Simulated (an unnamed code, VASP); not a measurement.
**NiTeS: VASP beside the unnamed code**

```
Ni S Te
1.0
     3.44710    0.00000    0.00000
    -1.72355    2.98528    0.00000
     0.00000    0.00000   32.00000
Ni S Te
1 1 1
Direct
  0.00000 0.00000 0.50664
  0.33333 0.66667 0.53962
  0.33333 0.66667 0.45374
```

The cell was built by a generator and needn't be a form met in nature.

Alike in both runs: functional PBE; dispersion D3(BJ); k mesh 15 × 15 × 1; occupations gaussian, width 0.1 eV; no spin polarisation.

The unnamed code relaxed the structure, and its values are those at the end. VASP's run is a single point on that final structure, the one shown.

```csv
,VASP,unnamed code
version,VASP 6.6.1,unnamed code
potentials or method,"VASP PAW PBE potentials, release 64 (Ni, S, Te)","scalar-relativistic, plane waves, PAW"
plane-wave cutoff (eV),520,420
valence electrons in the cell,22,40
```

|  | VASP | unnamed code | unnamed code less VASP |
| --- | --- | --- | --- |
| gap on the k mesh at the Fermi level (eV) | none | none | - |
| rms of the force components (eV/Å) | 0.014 | 0.002 | -0.0125 |
| work function, face that differs most (eV) | 4.98 | 5.00 | +0.016 |

A gap of «none» marks a metal or a gap that the smearing closes. The two sets of potentials don't hold the same shells in valence.

Caveats: the run has no spin polarisation. Spin-orbit coupling is left out, which matters for the levels of Te. With open d or f shells a metallic result of PBE can be an artefact of self-interaction; +U or a hybrid may open a gap.
